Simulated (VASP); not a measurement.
OSZICAR of a VASP run on RuSi (B20):

File OSZICAR:
```
       N       E                     dE             d eps       ncg     rms          rms(c)
DAV:   1     0.747933276600E+03    0.74793E+03   -0.40384E+04   954   0.168E+03
DAV:   2    -0.330913525354E+02   -0.78102E+03   -0.76505E+03   970   0.500E+02
DAV:   3    -0.714923801244E+02   -0.38401E+02   -0.37854E+02  1129   0.100E+02
DAV:   4    -0.723121476598E+02   -0.81977E+00   -0.81683E+00  1124   0.138E+01
DAV:   5    -0.723267944211E+02   -0.14647E-01   -0.14641E-01  1232   0.187E+00    0.414E+01
DAV:   6    -0.693761978334E+02    0.29506E+01   -0.21789E+01  1077   0.273E+01    0.955E+00
DAV:   7    -0.689849470800E+02    0.39125E+00   -0.24883E+00  1061   0.900E+00    0.904E+00
DAV:   8    -0.688703121865E+02    0.11463E+00   -0.36853E-01  1065   0.339E+00    0.741E-01
DAV:   9    -0.688686180839E+02    0.16941E-02   -0.14165E-02  1176   0.601E-01    0.477E-01
DAV:  10    -0.688680220395E+02    0.59604E-03   -0.26677E-03  1081   0.331E-01    0.130E-01
DAV:  11    -0.688679927696E+02    0.29270E-04   -0.26088E-04  1110   0.963E-02    0.602E-02
DAV:  12    -0.688679950063E+02   -0.22367E-05   -0.11830E-05  1076   0.207E-02    0.125E-02
DAV:  13    -0.688679923455E+02    0.26608E-05   -0.22243E-06   633   0.100E-02    0.437E-03
DAV:  14    -0.688679922336E+02    0.11190E-06   -0.31712E-07   560   0.337E-03
   1 F= -.56887042E+02 E0= -.56887038E+02  d E =-.568870E+02
       N       E                     dE             d eps       ncg     rms          rms(c)
DAV:   1    -0.689169767822E+02   -0.48984E-01   -0.24164E-01  1003   0.402E+00    0.115E+00
DAV:   2    -0.689061983881E+02    0.10778E-01   -0.93672E-02  1000   0.189E+00    0.314E-01
DAV:   3    -0.689050994556E+02    0.10989E-02   -0.52065E-03  1012   0.421E-01    0.850E-02
DAV:   4    -0.689050233686E+02    0.76087E-04   -0.89952E-04  1052   0.114E-01    0.293E-02
DAV:   5    -0.689050149423E+02    0.84263E-05   -0.72568E-05  1097   0.477E-02    0.306E-02
DAV:   6    -0.689050149480E+02   -0.56962E-08   -0.77648E-06   995   0.146E-02
   2 F= -.56886568E+02 E0= -.56886563E+02  d E =0.474104E-03
       N       E                     dE             d eps       ncg     rms          rms(c)
DAV:   1    -0.688845901909E+02    0.20425E-01   -0.12774E-01   997   0.292E+00    0.848E-01
DAV:   2    -0.688788652897E+02    0.57249E-02   -0.48445E-02   994   0.136E+00    0.229E-01
DAV:   3    -0.688783267847E+02    0.53851E-03   -0.26337E-03  1000   0.300E-01    0.622E-02
DAV:   4    -0.688782996427E+02    0.27142E-04   -0.45766E-04  1063   0.822E-02    0.219E-02
DAV:   5    -0.688782986946E+02    0.94812E-06   -0.34268E-05  1097   0.325E-02    0.233E-02
DAV:   6    -0.688783051347E+02   -0.64401E-05   -0.41328E-06   944   0.107E-02    0.211E-03
DAV:   7    -0.688783052441E+02   -0.10945E-06   -0.45598E-07   542   0.332E-03
   3 F= -.56887130E+02 E0= -.56887126E+02  d E =-.880121E-04
```

Q: Which electronic solver shows in the log?

A: It is blocked Davidson (ALGO = Normal, or the opening steps of other solvers). The INCAR had ALGO = Normal.

Q: Can the final energy be trusted as converged?

A: The calculation finished and met its thresholds. It stopped with EDIFF = 1E-6, NELM = 100, NSW = 40 and EDIFFG = -0.02 after 3 ionic steps (PBEsol GGA, plane waves, VASP's PBE PAW potentials (set 64)).

The compound is RuSi in the B20 structure. This run relaxes it under an external pressure of 20 GPa. Symmetry was kept, so distortions that lower it aren't found.
